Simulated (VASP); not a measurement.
Method: PBE GGA with D3 dispersion (Becke-Johnson damping), VASP's PBE PAW potentials (set 64) (plane waves; VASP 6.6.1).

VASP ran on this input.

File KPOINTS_OPT:
```
k-points along high-symmetry lines
15
Line-mode
Reciprocal
  0.000000   0.000000   0.000000 ! GAMMA
  0.500000   0.000000   0.000000 ! M

  0.500000   0.000000   0.000000 ! M
  0.333333   0.333333   0.000000 ! K

  0.333333   0.333333   0.000000 ! K
  0.000000   0.000000   0.000000 ! GAMMA
```

INCAR:
```
ALGO=Normal
DIPOL=0.5 0.5 0.5
EDIFF=1E-6
EFIELD=-0.1
ENCUT=400
GGA=PE
IDIPOL=3
ISIF=2
ISMEAR=0
ISYM=0
IVDW=12
LASPH=.TRUE.
LCHARG=.FALSE.
LDIPOL=.TRUE.
LMAXMIX=4
LORBIT=11
LREAL=.FALSE.
LVHAR=.TRUE.
LWAVE=.FALSE.
NELM=100
PREC=Accurate
SIGMA=0.05
SYSTEM=MoS2 bilayer
```

POSCAR:
```
MoS2 bilayer
3.1543940
  1.0000000422   0.0000000000   0.0000000000
 -0.5000000211   0.8660254084   0.0000000000
  0.0000000000   0.0000000000   8.0565350684
Mo S
2 4
Cart
  0.5000005211   0.2886748475   3.0671502315
 -0.0000005000   0.5773505609   4.9893848369
 -0.0000005000   0.5773505609   3.5635163590
 -0.0000005000   0.5773505609   2.5703289486
  0.5000005211   0.2886748475   5.4862061199
  0.5000005211   0.2886748475   4.4930187095
```

KPOINTS:
```
Automatic mesh
0
G
 12 12 1
0 0 0
```

POTCAR, in this order: Mo_sv S (PBE.64 set). Program: vasp_std.

The resulting files:

File OUTCAR:
```
 ion  position               nearest neighbor table
   1  0.667  0.333  0.381-   3 2.40   3 2.40   3 2.40   4 2.40   4 2.40   4 2.40
   2  0.333  0.667  0.619-   6 2.40   6 2.40   6 2.40   5 2.40   5 2.40   5 2.40
   3  0.333  0.667  0.442-   1 2.40   1 2.40   1 2.40
   4  0.333  0.667  0.319-   1 2.40   1 2.40   1 2.40
   5  0.667  0.333  0.681-   2 2.40   2 2.40   2 2.40
   6  0.667  0.333  0.558-   2 2.40   2 2.40   2 2.40
 Subroutine IBZKPT returns following result:
 Found     74 irreducible k-points:

 Following reciprocal coordinates:
            Coordinates               Weight
  0.000000  0.000000  0.000000      1.000000
  0.083333  0.000000  0.000000      2.000000
  0.000000  0.083333  0.000000      2.000000
 -0.083333  0.083333  0.000000      2.000000
  0.166667 -0.000000  0.000000      2.000000
  0.000000  0.166667  0.000000      2.000000
 -0.166667  0.166667  0.000000      2.000000
  0.250000 -0.000000  0.000000      2.000000
  0.000000  0.250000  0.000000      2.000000
 -0.250000  0.250000  0.000000      2.000000
  0.333333 -0.000000  0.000000      2.000000
  0.000000  0.333333  0.000000      2.000000
 -0.333333  0.333333  0.000000      2.000000
  0.416667 -0.000000  0.000000      2.000000
  0.000000  0.416667  0.000000      2.000000
 -0.416667  0.416667  0.000000      2.000000
  0.500000 -0.000000  0.000000      1.000000
  0.000000  0.500000  0.000000      1.000000
  0.500000  0.500000  0.000000      1.000000
  0.083333  0.083333  0.000000      2.000000
 -0.083333  0.166667  0.000000      2.000000
 -0.166667  0.083333  0.000000      2.000000
  0.166667  0.083333  0.000000      2.000000
 -0.083333  0.250000  0.000000      2.000000
 -0.250000  0.166667  0.000000      2.000000
 -0.166667  0.250000  0.000000      2.000000
  0.083333  0.166667  0.000000      2.000000
  0.250000 -0.083333  0.000000      2.000000
...
```

OSZICAR:
```
       N       E                     dE             d eps       ncg     rms          rms(c)
DAV:   1     0.378913865094E+03    0.37891E+03   -0.25583E+04  5916   0.118E+03
DAV:   2    -0.199841586933E+02   -0.39890E+03   -0.39092E+03  6003   0.315E+02
DAV:   3    -0.456883355800E+02   -0.25704E+02   -0.25427E+02  5635   0.734E+01
DAV:   4    -0.465443757340E+02   -0.85604E+00   -0.85304E+00  6125   0.130E+01
DAV:   5    -0.465681364230E+02   -0.23761E-01   -0.23740E-01  5738   0.212E+00    0.348E+01
DAV:   6    -0.443554596322E+02    0.22127E+01   -0.22445E+01  5201   0.254E+01    0.133E+01
DAV:   7    -0.440073877254E+02    0.34807E+00   -0.10369E+01  5167   0.164E+01    0.830E+00
DAV:   8    -0.436206758887E+02    0.38671E+00   -0.18368E+00  6191   0.747E+00    0.291E+00
DAV:   9    -0.436352392937E+02   -0.14563E-01   -0.20341E-01  6459   0.218E+00    0.150E+00
DAV:  10    -0.436217317164E+02    0.13508E-01   -0.93551E-02  5617   0.170E+00    0.412E-01
DAV:  11    -0.436217057249E+02    0.25992E-04   -0.47504E-03  5816   0.350E-01    0.335E-01
DAV:  12    -0.436210512098E+02    0.65452E-03   -0.13032E-03  5816   0.189E-01    0.147E-01
DAV:  13    -0.436208837561E+02    0.16745E-03   -0.53761E-04  6104   0.108E-01    0.461E-02
DAV:  14    -0.436208778731E+02    0.58830E-05   -0.40681E-05  5566   0.289E-02    0.376E-02
DAV:  15    -0.436209527995E+02   -0.74926E-04   -0.71716E-05  5040   0.292E-02    0.323E-02
DAV:  16    -0.436210062019E+02   -0.53402E-04   -0.16316E-05  5079   0.168E-02    0.240E-02
DAV:  17    -0.436210444560E+02   -0.38254E-04   -0.19465E-06  4385   0.893E-03    0.157E-02
DAV:  18    -0.436211113282E+02   -0.66872E-04   -0.88572E-06  4913   0.942E-03    0.839E-03
DAV:  19    -0.436211325307E+02   -0.21203E-04   -0.38667E-06  4650   0.509E-03    0.714E-03
DAV:  20    -0.436211488815E+02   -0.16351E-04   -0.72809E-07  3944   0.308E-03    0.541E-03
DAV:  21    -0.436211582325E+02   -0.93510E-05   -0.90538E-07  4002   0.305E-03    0.368E-03
DAV:  22    -0.436211660226E+02   -0.77901E-05   -0.22101E-07  3652   0.181E-03    0.247E-03
DAV:  23    -0.436211743724E+02   -0.83498E-05   -0.22827E-07  3662   0.152E-03    0.209E-03
DAV:  24    -0.436211782872E+02   -0.39147E-05   -0.12241E-07  3450   0.103E-03    0.158E-03
DAV:  25    -0.436211802331E+02   -0.19459E-05   -0.60458E-08  3295   0.603E-04    0.126E-03
DAV:  26    -0.436211824332E+02   -0.22001E-05   -0.96013E-08  3334   0.696E-04    0.206E-04
DAV:  27    -0.436211832527E+02   -0.81952E-06   -0.51368E-08  3155   0.546E-04
   1 F= -.45871009E+02 E0= -.45871009E+02  d E =-.255774E-22
       N       E                     dE             ncg
```

**OUTCAR**
```
------------------------ aborting loop because EDIFF is reached ----------------------------------------
 Edisp (eV)   -2.24983
  FORCE on cell =-STRESS in cart. coord.  units (eV):
  Direction    XX          YY          ZZ          XY          YZ          ZX
  --------------------------------------------------------------------------------------
  Total      -0.43702    -0.43696    -0.38553     0.00005     0.00000    -0.00000
  in kB      -3.19729    -3.19687    -2.82060     0.00034     0.00001    -0.00001
  external pressure =       -3.07 kB  Pullay stress =        0.00 kB
  volume of cell :      218.99
      direct lattice vectors                 reciprocal lattice vectors
     3.154394133  0.000000000  0.000000000     0.317018089  0.183030486  0.000000000
    -1.577197067  2.731785352  0.000000000     0.000000000  0.366060972  0.000000000
     0.000000000  0.000000000 25.413485881     0.000000000  0.000000000  0.039349187
 POSITION                                       TOTAL-FORCE (eV/Angst)
 -----------------------------------------------------------------------------------
      1.57720      0.91059      9.67500        -0.000064      0.000037     -0.006508
     -0.00000      1.82119     15.73849         0.000064     -0.000037     -0.009926
     -0.00000      1.82119     11.24073         0.000032     -0.000019     -0.014415
     -0.00000      1.82119      8.10783         0.000032     -0.000019      0.021519
      1.57720      0.91059     17.30566        -0.000032      0.000019     -0.014636
      1.57720      0.91059     14.17275        -0.000032      0.000018      0.023966
 -----------------------------------------------------------------------------------
    total drift:                               -0.000000     -0.000000      0.000012
  FREE ENERGIE OF THE ION-ELECTRON SYSTEM (eV)
  ---------------------------------------------------
  free  energy   TOTEN  =       -45.8710093273 eV

  energy  without entropy=      -45.8710093273  energy(sigma->0) =      -45.87100933

 total charge

# of ion       s       p       d       tot
------------------------------------------
    1        2.293   6.225   3.957  12.474
    2        2.293   6.225   3.957  12.474
    3        1.366   2.340   0.000   3.706
    4        1.363   2.343   0.000   3.706
    5        1.364   2.340   0.000   3.704
    6        1.365   2.342   0.000   3.707
--------------------------------------------------
tot         10.044  21.814   7.913  39.772
```
(Selected blocks of OUTCAR.)

The cell holds a wide vacuum, so values per volume refer to the whole cell. The sign of EFIELD follows VASP, where electrons move along the field's direction.

The cell is a sheet with vacuum, built from a generated structure.
